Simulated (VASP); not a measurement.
Method: r2SCAN meta-GGA, VASP's PBE PAW potentials (set 64) (plane waves; VASP 6.6.1).

Input for VASP

File POSCAR:
```
SiS2
1
   -2.7718870238     2.7718870238     4.3566618152
    2.7718870238    -2.7718870238     4.3566618152
    2.7718870238     2.7718870238    -4.3566618152
Si S
2 4
Direct
  0.7500000000   0.2500000000   0.5000000000
  0.0000000000   0.0000000000   0.0000000000
  0.0927800568   0.1250000000   0.4677800568
  0.8750000000   0.3427800568   0.9677800568
  0.6572199432   0.6250000000   0.5322199432
  0.3750000000   0.9072199432   0.0322199432
```

KPOINTS:
```
Automatic mesh
0
Gamma
  7 7 7
```

**INCAR**
```
SYSTEM = SiS2
PREC = Accurate
ENCUT = 400
EDIFF = 1E-7
NELM = 100
ALGO = Normal
LREAL = .FALSE.
LASPH = .TRUE.
ISMEAR = 0
SIGMA = 0.01
METAGGA = R2SCAN
LMIXTAU = .TRUE.
LWAVE = .FALSE.
LCHARG = .FALSE.
LOPTICS = .TRUE.
LPEAD = .TRUE.
NBANDS = 60
NEDOS = 1001
CSHIFT = 0.1
```

POTCAR, in this order: Si S (PBE.64 set). Program: vasp_std.

Q: Estimate the energy per atom (σ→0).

A: 
```
Quantity                       Result
---------------------  --------------
energy per atom (σ→0)  -9.010 eV/atom
```

### OSZICAR
```
...
DAV:  15    -0.540576029423E+02   -0.21073E-03   -0.32387E-04  5116   0.711E-02    0.208E-02
DAV:  16    -0.540577209607E+02   -0.11802E-03   -0.48453E-05  5228   0.276E-02    0.491E-03
DAV:  17    -0.540577285879E+02   -0.76272E-05   -0.57312E-06  5752   0.856E-03    0.387E-03
DAV:  18    -0.540577317183E+02   -0.31304E-05   -0.20181E-06  5148   0.564E-03    0.224E-03
DAV:  19    -0.540577347877E+02   -0.30695E-05   -0.64770E-07  5232   0.315E-03    0.969E-04
DAV:  20    -0.540577348791E+02   -0.91385E-07   -0.16197E-07  5528   0.155E-03
   1 F= -.54057735E+02 E0= -.54057735E+02  d E =-.684201E-20
 imaginary and real dielectric function
```

The structure comes from a computed database's SiS2 entry (I-42d); how it stands against other phases isn't given here. It was relaxed first.
